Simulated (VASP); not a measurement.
Calculation: PBE GGA, VASP's PBE PAW potentials (set 64) (plane waves; VASP).

VASP ran on this input.

**INCAR**
```
SYSTEM=Ge(100) with 2 H
PREC=Normal; ENCUT=450; LREAL=Auto
LASPH=.TRUE.; SYMPREC=1E-4
EDIFF=1E-5; NELM=100; NELMIN=4
ALGO=Normal; LMAXMIX=4
ISMEAR=0; SIGMA=0.05
GGA=PE
IBRION=2; NSW=120; ISIF=2
EDIFFG=-0.03
LWAVE=.TRUE.; LCHARG=.FALSE.
DIPOL=0.5 0.5 0.5
LDIPOL=.TRUE.; IDIPOL=3
```

POSCAR:
```
Ge(100) with 2 H
1
    8.1458700000     0.0000000000     0.0000000000
    0.0000000000     8.1458700000     0.0000000000
    0.0000000000     0.0000000000    27.5352000000
Ge H
32 10
Direct
  0.0000000000   0.9992445033   0.3074908355
  0.2501049296   0.9994839253   0.3585581170
  0.2512584960   0.2479933904   0.4109881093
  0.0000000000   0.2476509925   0.4632348027
  0.0000000000   0.9970153654   0.5187274293
  0.2490172599   0.9895644846   0.5746246734
  0.2434388782   0.2547775136   0.6237332495
  0.0000000000   0.3529862382   0.6707455710
  0.0000000000   0.5000363266   0.3077751604
  0.2500258067   0.5000026288   0.3591048975
  0.2502968404   0.7507704706   0.4114557852
  0.0000000000   0.7473983089   0.4640865112
  0.0000000000   0.4954359901   0.5158361518
  0.2520519840   0.5018526977   0.5674584653
  0.2614144324   0.7330727485   0.6266776248
  0.0000000000   0.6607732525   0.6684675996
  0.5000000000   0.9996792748   0.3074534966
  0.7498950704   0.9994839253   0.3585581170
  0.7487415040   0.2479933904   0.4109881093
  0.5000000000   0.2477687271   0.4641480246
  0.5000000000   0.0005033230   0.5202452650
  0.7509827401   0.9895644846   0.5746246734
  0.7565611218   0.2547775136   0.6237332495
  0.5000000000   0.3772644760   0.6555372262
  0.5000000000   0.4997383128   0.3077816366
  0.7499741933   0.5000026288   0.3591048975
  0.7497031596   0.7507704706   0.4114557852
  0.5000000000   0.7520016961   0.4644691489
  0.5000000000   0.4992244552   0.5152361850
  0.7479480160   0.5018526977   0.5674584653
  0.7385855676   0.7330727485   0.6266776248
  0.5000000000   0.6754529070   0.6854541138
  0.0000000000   0.1515176772   0.2733215899
  0.0000000000   0.8488187650   0.2732426472
  0.0000000000   0.6509239749   0.2734901343
  0.0000000000   0.3485200589   0.2734180029
  0.5000000000   0.1512825737   0.2732804821
  0.5000000000   0.8482944291   0.2730182014
  0.5000000000   0.6510820096   0.2734257467
  0.5000000000   0.3486076071   0.2733921461
  0.0000000000   0.2722093039   0.7230955098
  0.0000000000   0.7215337321   0.7233265371
```

KPOINTS:
```
Automatic mesh
0
Gamma
4 4 1
0 0 0
```

POTCAR, in this order: Ge H (PBE.64 set). Program: vasp_std.

Output

OSZICAR:
```
...
       N       E                     dE             d eps       ncg     rms          rms(c)
DAV:   1    -0.172510592265E+03   -0.14029E-02   -0.10044E-01  1638   0.908E-01    0.865E-02
DAV:   2    -0.172510848297E+03   -0.25603E-03   -0.34798E-03  2068   0.146E-01    0.487E-02
DAV:   3    -0.172510825627E+03    0.22670E-04   -0.12154E-04  2116   0.303E-02    0.265E-02
DAV:   4    -0.172510823311E+03    0.23161E-05   -0.52607E-05  1964   0.206E-02
  29 F= -.17251082E+03 E0= -.17251082E+03  d E =-.163539E-02
       N       E                     dE             d eps       ncg     rms          rms(c)
DAV:   1    -0.172511016114E+03   -0.19049E-03   -0.26981E-02  1644   0.471E-01    0.460E-02
DAV:   2    -0.172511087988E+03   -0.71874E-04   -0.94850E-04  2068   0.759E-02    0.258E-02
DAV:   3    -0.172511083235E+03    0.47535E-05   -0.30071E-05  1692   0.158E-02    0.141E-02
DAV:   4    -0.172511083158E+03    0.76744E-07   -0.14511E-05  1276   0.112E-02
  30 F= -.17251108E+03 E0= -.17251108E+03  d E =-.189524E-02
       N       E                     dE             d eps       ncg     rms          rms(c)
DAV:   1    -0.172512348744E+03   -0.12655E-02   -0.12523E-01  1638   0.100E+00    0.102E-01
DAV:   2    -0.172512781858E+03   -0.43311E-03   -0.53224E-03  2060   0.179E-01    0.562E-02
DAV:   3    -0.172512758479E+03    0.23379E-04   -0.15249E-04  2140   0.330E-02    0.325E-02
DAV:   4    -0.172512754972E+03    0.35076E-05   -0.62674E-05  1972   0.231E-02
  31 F= -.17251275E+03 E0= -.17251275E+03  d E =-.167181E-02
       N       E                     dE             d eps       ncg     rms          rms(c)
DAV:   1    -0.172512792035E+03   -0.33556E-04   -0.60941E-03  1680   0.221E-01    0.237E-02
DAV:   2    -0.172512814796E+03   -0.22761E-04   -0.27065E-04  2068   0.403E-02    0.131E-02
DAV:   3    -0.172512814458E+03    0.33854E-06   -0.69613E-06  1084   0.785E-03    0.744E-03
DAV:   4    -0.172512815182E+03   -0.72431E-06   -0.38084E-06   972   0.598E-03
  32 F= -.17251282E+03 E0= -.17251282E+03  d E =-.173202E-02
       N       E                     dE             d eps       ncg     rms          rms(c)
DAV:   1    -0.172513495178E+03   -0.68072E-03   -0.94472E-02  1638   0.862E-01    0.890E-02
DAV:   2    -0.172513856297E+03   -0.36112E-03   -0.43234E-03  2028   0.160E-01    0.495E-02
DAV:   3    -0.172513839461E+03    0.16836E-04   -0.11856E-04  2116   0.280E-02    0.288E-02
DAV:   4    -0.172513836623E+03    0.28385E-05   -0.43966E-05  1812   0.185E-02
  33 F= -.17251384E+03 E0= -.17251384E+03  d E =-.102144E-02
       N       E                     dE             d eps       ncg     rms          rms(c)
DAV:   1    -0.172513837853E+03    0.16081E-05   -0.92005E-05  1804   0.282E-02    0.409E-03
DAV:   2    -0.172513838125E+03   -0.27217E-06   -0.52017E-06   921   0.678E-03    0.255E-03
DAV:   3    -0.172513838253E+03   -0.12783E-06   -0.95676E-07   915   0.287E-03    0.121E-03
DAV:   4    -0.172513838554E+03   -0.30043E-06   -0.46119E-07   897   0.191E-03
  34 F= -.17251384E+03 E0= -.17251384E+03  d E =-.102337E-02
       N       E                     dE             d eps       ncg     rms          rms(c)
DAV:   1    -0.172514026187E+03   -0.18793E-03   -0.26049E-02  1678   0.453E-01    0.524E-02
DAV:   2    -0.172514175260E+03   -0.14907E-03   -0.17372E-03  2036   0.994E-02    0.273E-02
DAV:   3    -0.172514171373E+03    0.38863E-05   -0.40231E-05  1716   0.162E-02    0.168E-02
DAV:   4    -0.172514170359E+03    0.10140E-05   -0.17376E-05  1292   0.112E-02
  35 F= -.17251417E+03 E0= -.17251417E+03  d E =-.331806E-03
       N       E                     dE             d eps       ncg     rms          rms(c)
DAV:   1    -0.172514232870E+03   -0.61497E-04   -0.27060E-03  1676   0.146E-01    0.164E-02
DAV:   2    -0.172514247575E+03   -0.14705E-04   -0.17585E-04  1988   0.319E-02    0.890E-03
DAV:   3    -0.172514246905E+03    0.67048E-06   -0.37736E-06   932   0.553E-03    0.549E-03
DAV:   4    -0.172514246906E+03   -0.14961E-08   -0.34261E-06   947   0.505E-03
  36 F= -.17251425E+03 E0= -.17251425E+03  d E =-.408352E-03
       N       E                     dE             d eps       ncg     rms          rms(c)
DAV:   1    -0.172514520614E+03   -0.27371E-03   -0.12431E-02  1638   0.317E-01    0.350E-02
DAV:   2    -0.172514580180E+03   -0.59566E-04   -0.71691E-04  2044   0.632E-02    0.170E-02
DAV:   3    -0.172514578225E+03    0.19544E-05   -0.18097E-05  1300   0.111E-02    0.101E-02
DAV:   4    -0.172514578187E+03    0.37901E-07   -0.10713E-05  1108   0.815E-03
  37 F= -.17251458E+03 E0= -.17251458E+03  d E =-.331281E-03
       N       E                     dE             d eps       ncg     rms          rms(c)
DAV:   1    -0.172514578755E+03   -0.52957E-06   -0.15140E-05  1052   0.112E-02    0.202E-03
DAV:   2    -0.172514578884E+03   -0.12855E-06   -0.16912E-06   894   0.371E-03    0.131E-03
DAV:   3    -0.172514578980E+03   -0.96925E-07   -0.46811E-07   882   0.192E-03    0.449E-04
DAV:   4    -0.172514579036E+03   -0.55991E-07   -0.16303E-07   882   0.112E-03
  38 F= -.17251458E+03 E0= -.17251458E+03  d E =-.332130E-03
       N       E                     dE             d eps       ncg     rms          rms(c)
DAV:   1    -0.172514751241E+03   -0.17226E-03   -0.77141E-03  1638   0.245E-01    0.267E-02
DAV:   2    -0.172514789429E+03   -0.38187E-04   -0.45513E-04  2036   0.518E-02    0.151E-02
DAV:   3    -0.172514788251E+03    0.11776E-05   -0.89867E-06  1164   0.819E-03    0.934E-03
DAV:   4    -0.172514788056E+03    0.19493E-06   -0.66268E-06  1000   0.687E-03
  39 F= -.17251479E+03 E0= -.17251479E+03  d E =-.209020E-03
       N       E                     dE             d eps       ncg     rms          rms(c)
DAV:   1    -0.172514794922E+03   -0.66714E-05   -0.22073E-04  1688   0.415E-02    0.476E-03
DAV:   2    -0.172514796037E+03   -0.11141E-05   -0.13721E-05  1113   0.929E-03    0.247E-03
DAV:   3    -0.172514796168E+03   -0.13149E-06   -0.12021E-06   879   0.289E-03    0.148E-03
DAV:   4    -0.172514796239E+03   -0.70590E-07   -0.33294E-07   867   0.152E-03
  40 F= -.17251480E+03 E0= -.17251480E+03  d E =-.217202E-03
       N       E                     dE             d eps       ncg     rms          rms(c)
DAV:   1    -0.172514915902E+03   -0.11973E-03   -0.52394E-03  1638   0.202E-01    0.206E-02
DAV:   2    -0.172514936551E+03   -0.20650E-04   -0.25826E-04  2044   0.390E-02    0.123E-02
DAV:   3    -0.172514935435E+03    0.11160E-05   -0.54553E-06  1052   0.671E-03    0.743E-03
DAV:   4    -0.172514935137E+03    0.29793E-06   -0.47792E-06   941   0.593E-03
  41 F= -.17251494E+03 E0= -.17251494E+03  d E =-.138899E-03
       N       E                     dE             d eps       ncg     rms          rms(c)
DAV:   1    -0.172514936257E+03   -0.82204E-06   -0.30291E-05  1314   0.157E-02    0.182E-03
DAV:   2    -0.172514936418E+03   -0.16037E-06   -0.24601E-06   889   0.441E-03    0.105E-03
DAV:   3    -0.172514936473E+03   -0.55466E-07   -0.57383E-07   855   0.207E-03    0.587E-04
DAV:   4    -0.172514936504E+03   -0.31062E-07   -0.21532E-07   855   0.125E-03
  42 F= -.17251494E+03 E0= -.17251494E+03  d E =-.140266E-03
       N       E                     dE             d eps       ncg     rms          rms(c)
DAV:   1    -0.172515092745E+03   -0.15627E-03   -0.58724E-03  1649   0.217E-01    0.241E-02
DAV:   2    -0.172515120120E+03   -0.27375E-04   -0.31911E-04  2036   0.440E-02    0.131E-02
DAV:   3    -0.172515118875E+03    0.12452E-05   -0.63467E-06  1060   0.714E-03    0.795E-03
DAV:   4    -0.172515118371E+03    0.50360E-06   -0.51617E-06   960   0.617E-03
  43 F= -.17251512E+03 E0= -.17251512E+03  d E =-.181867E-03
```

**OUTCAR**
```
------------------------ aborting loop because EDIFF is reached ----------------------------------------
  FORCE on cell =-STRESS in cart. coord.  units (eV):
  Direction    XX          YY          ZZ          XY          YZ          ZX
  --------------------------------------------------------------------------------------
  Total        1.7893625      5.7978615      0.0876885      0.0000000      0.0778444      0.0000000
  in kB        1.5690824      5.0841134      0.0768936      0.0000000      0.0682614      0.0000000
  external PRESSURE =       2.2433631 kB  Pullay stress =       0.0000000 kB
  volume of cell :     1827.10
      direct lattice vectors                 reciprocal lattice vectors
     8.145870000  0.000000000  0.000000000     0.122761596  0.000000000  0.000000000
     0.000000000  8.145870000  0.000000000     0.000000000  0.122761596  0.000000000
     0.000000000  0.000000000 27.535200000     0.000000000  0.000000000  0.036317150
 POSITION                                       TOTAL-FORCE (eV/Angst)
 -----------------------------------------------------------------------------------
      0.00000      8.13698      8.42936         0.000000      0.008188     -0.014818
      2.03619      8.12308      9.84013         0.000676      0.001716     -0.000993
      2.03646      1.95507     11.35944         0.000274     -0.005858      0.000456
      0.00000      1.94572     12.80136         0.000000      0.006990      0.000806
      0.00000      8.11408     14.35074         0.000000      0.000400      0.007980
      2.04340      8.08455     15.82703        -0.004328     -0.005946     -0.004136
      2.00748      2.11115     17.12088        -0.000090      0.003255      0.001946
      0.00000      2.88181     18.38844         0.000000     -0.005581      0.001268
      0.00000      4.06037      8.59097         0.000000      0.001607     -0.008013
      2.03838      4.04215      9.99285        -0.002243      0.003585      0.008124
      2.03638      6.13929     11.34988        -0.000935     -0.001798      0.006503
      0.00000      6.13728     12.79452         0.000000     -0.003234     -0.010510
      0.00000      4.03951     14.13287         0.000000      0.006573     -0.009185
      2.05077      4.09352     15.53700         0.005299     -0.002544     -0.007336
      2.14003      5.95996     17.19551         0.002534      0.003520      0.000671
      0.00000      5.40912     18.35996         0.000000     -0.008303      0.000495
      4.07294      8.13525      8.42796         0.000000     -0.002527      0.022696
      6.10968      8.12308      9.84013        -0.000676      0.001716     -0.000993
      6.10941      1.95507     11.35944        -0.000274     -0.005858      0.000456
      4.07294      1.95193     12.79601         0.000000      0.001708     -0.000971
      4.07294      8.13187     14.34584         0.000000     -0.001243     -0.001550
      6.10247      8.08455     15.82703         0.004328     -0.005946     -0.004136
      6.13839      2.11115     17.12088         0.000090      0.003255      0.001946
      4.07294      3.15136     18.01508         0.000000      0.005572      0.010510
      4.07294      4.05789      8.58601         0.000000     -0.006674      0.016157
      6.10749      4.04215      9.99285         0.002243      0.003585      0.008124
      6.10949      6.13929     11.34988         0.000935     -0.001798      0.006503
      4.07294      6.15149     12.78936         0.000000     -0.007673      0.008253
      4.07294      4.05777     14.12129         0.000000      0.000643     -0.005801
      6.09510      4.09352     15.53700        -0.005299     -0.002544     -0.007336
      6.00584      5.95996     17.19551        -0.002534      0.003520      0.000671
      4.07294      5.55951     18.84253         0.000000     -0.003932     -0.004992
      0.00000      1.22868      7.49235         0.000000     -0.006106     -0.001708
      0.00000      6.91940      7.46751         0.000000     -0.016111     -0.018566
      0.00000      5.29967      7.66069         0.000000      0.007443     -0.000747
      0.00000      2.84681      7.62409         0.000000      0.005460      0.002512
      4.07294      1.22675      7.49257         0.000000      0.010600     -0.014292
      4.07294      6.91631      7.46354         0.000000      0.013914      0.005347
      4.07294      5.29850      7.65613         0.000000     -0.000028      0.007019
      4.07294      2.84471      7.61901         0.000000      0.000637      0.001529
      0.00000      2.27425     19.83215         0.000000     -0.004071      0.000125
      0.00000      5.85217     19.86459         0.000000      0.003887     -0.004014
 -----------------------------------------------------------------------------------
    total drift:                               -0.000000      0.271783      0.146695
  FREE ENERGIE OF THE ION-ELECTRON SYSTEM (eV)
  ---------------------------------------------------
  free  energy   TOTEN  =      -172.5151183712 eV

  energy  without entropy=     -172.5151182764  energy(sigma->0) =     -172.51511832

 reached required accuracy - stopping structural energy minimisation
```
(Selected blocks of OUTCAR.)

CONTCAR:
```
Ge(100) with 2 H
   1.00000000000000
     8.1458700000000004    0.0000000000000000    0.0000000000000000
     0.0000000000000000    8.1458700000000004    0.0000000000000000
     0.0000000000000000    0.0000000000000000   27.5351999999999997
  Ge              H
    32    10
Direct
     0.0000000000000000    0.9989084164475189    0.3061304884884464
     0.2499662474763447    0.9972016513917512    0.3573655905567382
     0.2499985595814018    0.2400078556623583    0.4125424917026480
     0.0000000000000000    0.2388601246990178    0.4649088702928281
     0.0000000000000000    0.9960973017679747    0.5211779076145365
     0.2508507680006289    0.9924724593649966    0.5747927377096055
     0.2464408674166898    0.2591678656491725    0.6217816814171971
     0.0000000000000000    0.3537759662395929    0.6678158056851553
     0.0000000000000000    0.4984580932229035    0.3119993819975893
     0.2502349666237533    0.4962213544358652    0.3629116752714519
     0.2499896473708982    0.7536693160864173    0.4121953988832476
     0.0000000000000000    0.7534228201827381    0.4646603262880504
     0.0000000000000000    0.4958968374112629    0.5132654180940908
     0.2517556677542629    0.5025270716740449    0.5642595422856914
     0.2627129831475431    0.7316546090866101    0.6244919962080526
     0.0000000000000000    0.6640321431201751    0.6667815806339276
     0.5000000000000000    0.9986962249932465    0.3060793114081470
     0.7500337525236558    0.9972016513917512    0.3573655905567382
     0.7500014404185986    0.2400078556623583    0.4125424917026480
     0.5000000000000000    0.2396225509103840    0.4647147520194920
     0.5000000000000000    0.9982814671672090    0.5210001958283089
     0.7491492319993714    0.9924724593649966    0.5747927377096055
     0.7535591325833103    0.2591678656491725    0.6217816814171971
     0.5000000000000000    0.3868662246026575    0.6542562300423506
     0.5000000000000000    0.4981527730627341    0.3118195845568007
     0.7497650333762464    0.4962213544358652    0.3629116752714519
     0.7500103526291017    0.7536693160864173    0.4121953988832476
     0.5000000000000000    0.7551668562914913    0.4644730733269019
     0.5000000000000000    0.4981383839536710    0.5128449825062471
     0.7482443322457368    0.5025270716740449    0.5642595422856914
     0.7372870168524571    0.7316546090866101    0.6244919962080526
     0.5000000000000000    0.6824939973398009    0.6843068918230060
     0.0000000000000000    0.1508347327961952    0.2721009248426273
     0.0000000000000000    0.8494363607887517    0.2711987200787715
     0.0000000000000000    0.6505962906589285    0.2782142697253977
     0.0000000000000000    0.3494787867640640    0.2768852401923425
     0.5000000000000000    0.1505977320801917    0.2721088525769195
     0.5000000000000000    0.8490569093519212    0.2710545886622751
     0.5000000000000000    0.6504517221861650    0.2780489654647941
     0.5000000000000000    0.3492206063827386    0.2767008527764939
     0.0000000000000000    0.2791902461249577    0.7202473518264400
     0.0000000000000000    0.7184220647512757    0.7214252048787957
```

The cell is a thin slab with vacuum, built from Ge (diamond).
